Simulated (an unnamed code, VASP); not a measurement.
## HfZr3S8: VASP beside the unnamed code

Wanted: the spread between two codes on one cell, functional and k mesh. The structure shown is the end of the unnamed-code relaxation below.

Program: the unnamed code. Level of theory: plane waves, with VASP 6.6.1 beside it; PBEsol. Results are calculated unless marked as measured.

### 1. Set-up

The cell holds 12 atoms: 1 Hf, 3 Zr and 8 S. Its edges and angles: a = 7.249 Å, b = 7.249 Å, c = 17.898 Å, α = 90.0°, β = 90.0°, γ = 120.0°. Vacuum lies along c.

As a file:

```cif
data_structure
_symmetry_space_group_name_H-M 'P 1'
_symmetry_Int_Tables_number 1
_cell_length_a 7.2485
_cell_length_b 7.2485
_cell_length_c 17.8985
_cell_angle_alpha 90.000
_cell_angle_beta 90.000
_cell_angle_gamma 120.000
_cell_volume 814.41
loop_
_atom_site_label
_atom_site_type_symbol
_atom_site_fract_x
_atom_site_fract_y
_atom_site_fract_z
_atom_site_occupancy
Hf1 Hf 0.50000 0.50000 0.50000 1
Zr2 Zr 0.00000 0.00000 0.50000 1
Zr3 Zr 0.00000 0.50000 0.50000 1
Zr4 Zr 0.50000 0.00000 0.50000 1
S5 S 0.33455 0.16910 0.41918 1
S6 S 0.16910 0.33455 0.58082 1
S7 S 0.33455 0.66545 0.41918 1
S8 S 0.16667 0.83333 0.58104 1
S9 S 0.83333 0.16667 0.41896 1
S10 S 0.66545 0.33455 0.58082 1
S11 S 0.83090 0.66545 0.41918 1
S12 S 0.66545 0.83090 0.58082 1
```

### 2. The unnamed code: relaxation, PBEsol

The unnamed code runs on its PAW soft_1 files.

This run makes the geometry at which the two programs are then compared.

input.yaml reads:

```yaml
crystal:
  lattice:
    - [7.243, 0.0, 0.0]
    - [-3.6215, 6.272622, 0.0]
    - [0.0, 0.0, 17.89845]
  atoms:
    - { symbol: Hf, position: [0.5, 0.5, 0.5] }
    - { symbol: Zr, position: [0.0, 0.0, 0.5] }
    - { symbol: Zr, position: [0.0, 0.5, 0.5] }
    - { symbol: Zr, position: [0.5, 0.0, 0.5] }
    - { symbol: S, position: [0.33333333, 0.16666667, 0.4190307] }
    - { symbol: S, position: [0.16666667, 0.33333333, 0.5809693] }
    - { symbol: S, position: [0.33333333, 0.66666667, 0.4190307] }
    - { symbol: S, position: [0.16666667, 0.83333333, 0.5809693] }
    - { symbol: S, position: [0.83333333, 0.16666667, 0.4190307] }
    - { symbol: S, position: [0.66666667, 0.33333333, 0.5809693] }
    - { symbol: S, position: [0.83333333, 0.66666667, 0.4190307] }
    - { symbol: S, position: [0.66666667, 0.83333333, 0.5809693] }
kpoints:
  mp_grid: { grid: [5, 5, 2] }
scf:
  occupations: { method: fermi_dirac, width: 0.02 }
hamiltonian:
  xc: pbesol
  pseudopotentials: { kind: paw, paw: { folder: soft_1 }, xc_functional: pbe }
basis:
  ecutwfc: 600
output:
  forces: true
  stress: true
relax:
  f_tol: 0.005
  max_steps: 70
  cell: { stress_tol: 0.02, p_target: 0, fix: [c, alpha, beta, gamma] }
```

Run with:

```console
$ dft run input.yaml --threads 4 --pin off --max-ram 10240MiB --backend cpu --events-out ev --progress --plain --runs-dir out
```

Numbers of over 12 decimals in the logs are rounded to 6 here.

What it wrote:

```text
Warning: crystal.symmetry: narrowed to the stabiliser of the fixed cell quantities (relax.cell.fix) — unitary ops 12 → 4. The narrowing is safe, since a smaller group never makes results wrong: the run goes on under it, on as many k-points as the starting group would need, or more. Excluded: 8 operations that would move a fixed cell quantity at a test strain (relax.cell.fix fixes c, alpha, beta, gamma). The cell can leave their symmetry as it relaxes.
Engine: dft, aarch64-unknown-linux-gnu
Pseudopotentials: kind: paw
Pseudopotential: Hf, paw, valence charge 26, recommended cutoff 420 eV (normal), soft_1/Hf.paw
Pseudopotential: Zr, paw, valence charge 12, recommended cutoff 420 eV (normal), soft_1/Zr.paw
Pseudopotential: S, paw, valence charge 6, recommended cutoff 420 eV (normal), soft_1/S.paw
Functional definition: PBEsol
  exchange = pbesol_x
  correlation = pbesol_c
Crystal: 12 atoms, lattice volume = 813.173 Å³
Basis set: ecut = 600 eV, 27173 PW (Γ), exchange–correlation on 120×120×288 points (8 copies of the dense FFT grid, shifted against one another)
Bands: 67, of which v1, the nominal top of the filled ones, is band 55 counted from 1 (54 counted from 0)
Symmetry: 4 space group operations
k-points: 18 of 50
Non-local potential: Hf, projectors of the file, l = 0: 3, l = 1: 2, l = 2: 2, l = 3: 3
Non-local potential: Zr, projectors of the file, l = 0: 3, l = 1: 2, l = 2: 2, l = 3: 1
Non-local potential: S, projectors of the file, l = 0: 2, l = 1: 2, l = 2: 1
PAW form: soft (Blöchl's): semilocal exchange-correlation on the pseudo side does not see the compensation charge
PAW frozen core: Hf, regenerated for the run's functional, and the local potential with it (the file was generated under x = pbe(κ = 0.804, μ = 0.219515), c = pbe(β = 0.066725))
PAW frozen core: Zr, regenerated for the run's functional, and the local potential with it (the file was generated under x = pbe(κ = 0.804, μ = 0.219515), c = pbe(β = 0.066725))
PAW frozen core: S, regenerated for the run's functional, and the local potential with it (the file was generated under x = pbe(κ = 0.804, μ = 0.219515), c = pbe(β = 0.066725))
PAW one-centre angular grid: Hf, 590 points (default); XC on 64 Gauss nodes
PAW one-centre angular grid: Zr, 590 points (default); XC on 64 Gauss nodes
PAW one-centre angular grid: S, 110 points (default); XC on 64 Gauss nodes
Initial density: superposition of atomic densities (neutral atoms: chi_scale 0, normalization atom)
Initial wavefunctions: pseudopotential atomic-orbital guess
Functional: x = pbesol(κ = 0.804, μ = 0.123457), c = pbesol(β = 0.046)
SCF iter   1: F=—  HF=-35085.964089 eV  |F-HF|=—  |Δ(HF+E_count)|=         —  Δρ=2.82e-2  dr2=1.01e1  ethr=3.10e-3  ⟨swp⟩=9.1  Hψ=5936  notcnv=0
preconditioner: auto → Resta (q_TF=auto, 1.955 Å⁻¹)  ε∞=2.6  [insulator: Δε(μ)=1.846 eV  Ē_g=8.988 eV  σ=0.020 eV  W_gap=1.00  n_scr=94 (ndim 8)  ℏωp=11.5 eV  f_vac=0.631  D(μ)=0.00/eV (n_scr^D=0)  ε∞_Penn≈2.6  vacuum switching on, ρ_ref=5.9e-3 e/Å³]
SCF iter   2: F=—  HF=-35082.948297 eV  |F-HF|=—  |Δ(HF+E_count)|=    3.02e0  Δρ=1.07e-2  dr2=1.22e0  ethr=3.10e-3  ⟨swp⟩=4.0  Hψ=3281  notcnv=0  defer=122
SCF iter   3: F=—  HF=-35082.736780 eV  |F-HF|=—  |Δ(HF+E_count)|=   2.12e-1  Δρ=5.34e-3  dr2=2.33e-1  ethr=1.11e-3  ⟨swp⟩=2.9  Hψ=1796  notcnv=0  defer=122
SCF iter   4: F=—  HF=-35082.710712 eV  |F-HF|=—  |Δ(HF+E_count)|=   2.61e-2  Δρ=2.10e-3  dr2=2.86e-2  ethr=2.12e-4  ⟨swp⟩=3.0  Hψ=2188  notcnv=0  defer=122
SCF iter   5: F=—  HF=-35082.714044 eV  |F-HF|=—  |Δ(HF+E_count)|=   3.33e-3  Δρ=3.80e-4  dr2=2.07e-3  ethr=2.60e-5  ⟨swp⟩=2.2  Hψ=2098  notcnv=0  defer=122
SCF iter   6: F=—  HF=-35082.713328 eV  |F-HF|=—  |Δ(HF+E_count)|=   7.16e-4  Δρ=1.96e-4  dr2=4.79e-4  ethr=1.88e-6  ⟨swp⟩=2.0  Hψ=2098  notcnv=0  defer=122
SCF iter   7: F=—  HF=-35082.713569 eV  |F-HF|=—  |Δ(HF+E_count)|=   2.40e-4  Δρ=7.91e-5  dr2=1.26e-4  ethr=4.35e-7  ⟨swp⟩=2.2  Hψ=1872  notcnv=0  defer=122
SCF iter   8: F=—  HF=-35082.713604 eV  |F-HF|=—  |Δ(HF+E_count)|=   3.50e-5  Δρ=2.70e-5  dr2=1.25e-5  ethr=1.14e-7  ⟨swp⟩=2.0  Hψ=1688  notcnv=0  defer=122
SCF iter   9: F=—  HF=-35082.713899 eV  |F-HF|=—  |Δ(HF+E_count)|=   2.95e-4  Δρ=6.11e-6  dr2=3.96e-7  ethr=1.13e-8  ⟨swp⟩=2.0  Hψ=1788  notcnv=0  defer=122
SCF iter  10: F=-35082.713899 eV  HF=-35082.713899 eV  |F-HF|=1.17e-8  |Δ(HF+E_count)|=   7.77e-8  Δρ=1.46e-6  dr2=2.76e-8  ethr=9.09e-11  ⟨swp⟩=5.8  Hψ=4869  notcnv=0
SCF 1 converged in 10 iterations: F = -35082.713899 eV  dr2 = 2.76e-8
  greatest PAW one-centre occupation: 0.998 electrons in one spin orbital (limit 2), on the Hf atom at site 0 (counted from 0), in its partial waves of l = 0
[...]
SCF iter   5: F=—  HF=-35082.713191 eV  |F-HF|=—  |Δ(HF+E_count)|=   2.78e-6  Δρ=2.53e-5  dr2=6.06e-6  ethr=6.69e-8  ⟨swp⟩=2.2  Hψ=2104  notcnv=0
SCF iter   6: F=—  HF=-35082.713192 eV  |F-HF|=—  |Δ(HF+E_count)|=   1.36e-6  Δρ=1.09e-5  dr2=1.81e-6  ethr=1.09e-9  ⟨swp⟩=6.0  Hψ=5612  notcnv=0
SCF iter   7: F=-35082.713192 eV  HF=-35082.713192 eV  |F-HF|=1.80e-8  |Δ(HF+E_count)|=   3.20e-7  Δρ=2.74e-6  dr2=1.41e-7  ethr=1.09e-9  ⟨swp⟩=5.0  Hψ=4640  notcnv=0
SCF 2 converged in 7 iterations: F = -35082.713192 eV  dr2 = 1.41e-7
relax step   2: F+E_penalty+E_count = -35082.71319230 eV  Δ(F+E_penalty+E_count) = +7.064e-4 eV  max|allowed force component| = 1.898e-1 eV/Å  Δτ_max = 0.0318 Å  P = +0.005 GPa  Ω = 815.609 Å³  energy of the carried Pulay correction = -8.470e-6 eV  fix = [c, alpha, beta, gamma]  (7 SCF iters, dr2 threshold 1.20e-6 eV, rejected (line search))
[...]
relax step   3: F+E_penalty+E_count = -35082.72280910 eV  Δ(F+E_penalty+E_count) = -8.910e-3 eV  max|allowed force component| = 3.147e-3 eV/Å  Δτ_max = 0.0155 Å  P = -0.001 GPa  Ω = 814.410 Å³  energy of the carried Pulay correction = -4.305e-6 eV  fix = [c, alpha, beta, gamma]  reactions: c -0.005 GPa; alpha -0.000, beta +0.000, gamma -0.000 GPa/rad  (11 SCF iters, accepted)
[...]
relax step   4: F+E_penalty+E_count = -35082.72281310 eV  Δ(F+E_penalty+E_count) = -3.996e-6 eV  max|allowed force component| = 3.148e-3 eV/Å  Δτ_max = 0.0000 Å  P = -0.001 GPa  Ω = 814.410 Å³  fix = [c, alpha, beta, gamma]  reactions: c -0.005 GPa; alpha -0.000, beta +0.000, gamma -0.000 GPa/rad  stress off target by 8.80e-5 GPa on what of the cell is left free  SCF on the basis re-selected at this cell (its energy is not comparable with the rows above)  (7 SCF iters)
basis re-selected at this cell: Δ(F+E_penalty+E_count) = -3.996e-6 eV, ΔP = +0.000 GPa vs the last step (what re-selecting the basis moved, of the pressure what is left beyond the Pulay correction that the steps carried, after the strain that the cell walked since its last selection, with what the two solves' SCF thresholds leave and, on support functions, any second-order correction that the steps lacked; it is no m [...]
SCF converged after 7 iterations
Free energy (F): -35082.722813 eV
Harris-Foulkes:  -35082.722813 eV  (|F-HF|=8.59e-10)
Internal energy: -35082.722813 eV  (E = F + TS)
E sigma→0 (E₀):  -35082.722813 eV
Fermi energy:    -1.327141 eV
--- Per-component energies (eV) ---
  E_band       = -1743.548203
  E_kinetic    = 2197.609475
  E_local      = -56010.041194  (includes V_loc(G=0)·N_el)
  E_nonlocal   = 568.628582
  E_hartree    = 26694.047000
  E_xc         = -1430.324309
  E_vxc        = -1462.801882  (∫ρ·V_xc dr)
  E_paw        = -21043.327445  (= ΣΔE_a)
  E_vpaw       = -425.037160  (= ΣTr[D̂ρ^β])
  E_aug_tail   = 0.000008  (compensation charges beyond the density's cutoff)
  E_ewald      = 13938.441257
  E_core_change = 2.243814  (= ΣΔE_core)
  E_smearing   = -0.000000  (= −TS)
  E_closure    = -0.000000  (closes the sum)
  Σ components = -35082.722813   (vs F -35082.722813, Δ=0.00e0)
--- Forces (eV/Å), atoms counted from 1 ---
  atom   1  Hf     0.00000000    -0.00000000     0.00000000
  atom   2  Zr     0.00000000     0.00000000     0.00000000
  atom   3  Zr     0.00000000     0.00000000     0.00000000
  atom   4  Zr     0.00000000     0.00000000     0.00000000
  atom   5  S     -0.00000048     0.00314803     0.00163933
  atom   6  S      0.00272651     0.00157360    -0.00163933
  atom   7  S      0.00272662    -0.00157422     0.00163903
  atom   8  S     -0.00000064     0.00000037    -0.00302218
  atom   9  S      0.00000064    -0.00000037     0.00302218
  atom  10  S     -0.00272662     0.00157422    -0.00163903
  atom  11  S     -0.00272651    -0.00157360     0.00163933
  atom  12  S      0.00000048    -0.00314803    -0.00163933
  max |Σ_I F_I| component: 6.94e-18 eV/Å
--- Stress (GPa, compression-positive) ---
        0.000088       0.000000      -0.000000
        0.000000       0.000088       0.000000
       -0.000000       0.000000      -0.004523
  P = ⅓ Tr σ = -0.0014 GPa (-0.014 kbar)
--- Relaxed structure (3 steps of the walk, 2 accepted, 1 SCFs on fresh bases) ---
  F+E_penalty+E_count = -35082.72281310 eV   max|allowed force component| = 3.148e-3 eV/Å   (the final SCF, on the basis selected at the relaxed cell)
  cell:  # Å, volume = 814.4102 Å³
    - [7.248507, 0, 0]
    - [-3.624254, 6.277392, 0]
    - [0, 0, 17.89845]
  atoms:
    - { symbol: Hf, position: [0.5, 0.5, 0.5] }
    - { symbol: Zr, position: [0, 0, 0.5] }
    - { symbol: Zr, position: [0, 0.5, 0.5] }
    - { symbol: Zr, position: [0.5, 0, 0.5] }
    - { symbol: S, position: [0.334549, 0.169099, 0.419180] }
    - { symbol: S, position: [0.169099, 0.334549, 0.580820] }
    - { symbol: S, position: [0.334549, 0.665451, 0.419180] }
    - { symbol: S, position: [0.166667, 0.833333, 0.581038] }
    - { symbol: S, position: [0.833333, 0.166667, 0.418962] }
    - { symbol: S, position: [0.665451, 0.334549, 0.580820] }
    - { symbol: S, position: [0.830901, 0.665451, 0.419180] }
    - { symbol: S, position: [0.665451, 0.830901, 0.580820] }
```

Together with a second run for the bands and any earlier pass of the relaxation (not shown), it took 2.9 min on 4 threads of Arm Neoverse V1, shared host.

(Part 1 of 2 ends here.)

[Lines on the potential files, build, host, timing and source positions are cut from VASP's logs without a mark.]

[Logs are printed without paths, hosts, clocks, repeated set-up lines and the standing remarks that a program may print on its own settings, such as how far it seeks lower states.]

[Hosts, paths, dates, database ids (printed as entryN), source tags and the programs' standing remarks are cut or masked in the printed files.]

[VASP runs that did not converge can be left out without a line of their own.]
